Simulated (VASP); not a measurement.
Computed with PBE GGA, VASP's PBE PAW potentials (set 64) (plane waves; VASP).

VASP input:

INCAR:
```
SYSTEM=Mg2Ge
PREC=Accurate; ENCUT=400; LREAL=F
LASPH=T
EDIFF=1E-6; NELM=100; ALGO=Normal
LMAXMIX=4
ISMEAR=0; SIGMA=0.05
GGA=PE
ISIF=2
LWAVE=F; LCHARG=F
```

File KPOINTS:
```
Automatic mesh
0
Gamma
5 5 5
0 0 0
```

POSCAR:
```
Mg2Ge
1
    0.0000000000     3.2589000000     3.2589000000
    3.2589000000     0.0000000000     3.2589000000
    3.2589000000     3.2589000000     0.0000000000
Mg Ge
2 1
Direct
  0.2500000000   0.2500000000   0.2500000000
  0.7500000000   0.7500000000   0.7500000000
  0.0000000000   0.0000000000   0.0000000000
```

POTCAR, in this order: Mg Ge_d (PBE.64 set). Program: vasp_std.

What VASP printed:

OSZICAR:
```
       N       E                     dE             d eps       ncg     rms          rms(c)
DAV:   1     0.710006389909E+02    0.71001E+02   -0.82356E+03   265   0.194E+03
DAV:   2    -0.147300069343E-01   -0.71015E+02   -0.68471E+02   265   0.371E+02
DAV:   3    -0.854909240426E+01   -0.85344E+01   -0.83837E+01   320   0.911E+01
DAV:   4    -0.877376250801E+01   -0.22467E+00   -0.22463E+00   290   0.161E+01
DAV:   5    -0.877871141943E+01   -0.49489E-02   -0.49488E-02   353   0.251E+00    0.320E+00
DAV:   6    -0.835338652000E+01    0.42532E+00   -0.61731E-01   310   0.439E+00    0.167E+00
DAV:   7    -0.827008980659E+01    0.83297E-01   -0.30224E-01   305   0.381E+00    0.555E-01
DAV:   8    -0.827124093025E+01   -0.11511E-02   -0.19887E-02   315   0.239E+00    0.126E-01
DAV:   9    -0.827114147432E+01    0.99456E-04   -0.15689E-03   320   0.746E-01    0.274E-02
DAV:  10    -0.827116824543E+01   -0.26771E-04   -0.90666E-05   285   0.802E-02    0.118E-02
DAV:  11    -0.827117921049E+01   -0.10965E-04   -0.20067E-05   290   0.465E-02    0.363E-03
DAV:  12    -0.827117925158E+01   -0.41087E-07   -0.19383E-06   274   0.168E-02
   1 F= -.82711793E+01 E0= -.82711793E+01  d E =-.107747E-10
```

**OUTCAR**
```
------------------------ aborting loop because EDIFF is reached ----------------------------------------
  FORCE on cell =-STRESS in cart. coord.  units (eV):
  Direction    XX          YY          ZZ          XY          YZ          ZX
  --------------------------------------------------------------------------------------
  Total       -1.0436393     -1.0436393     -1.0436393     -0.0000000      0.0000000      0.0000000
  in kB      -24.1556036    -24.1556036    -24.1556036     -0.0000000      0.0000000      0.0000000
  external PRESSURE =     -24.1556036 kB  Pullay stress =       0.0000000 kB
  volume of cell :       69.22
      direct lattice vectors                 reciprocal lattice vectors
     0.000000000  3.258900000  3.258900000    -0.153426003  0.153426003  0.153426003
     3.258900000  0.000000000  3.258900000     0.153426003 -0.153426003  0.153426003
     3.258900000  3.258900000  0.000000000     0.153426003  0.153426003 -0.153426003
  FREE ENERGIE OF THE ION-ELECTRON SYSTEM (eV)
  ---------------------------------------------------
  free  energy   TOTEN  =        -8.2711792516 eV

  energy  without entropy=       -8.2711792516  energy(sigma->0) =       -8.27117925
```
(Selected blocks of OUTCAR.)

The compound is Mg2Ge in the antifluorite structure. The cell was not relaxed at this level.
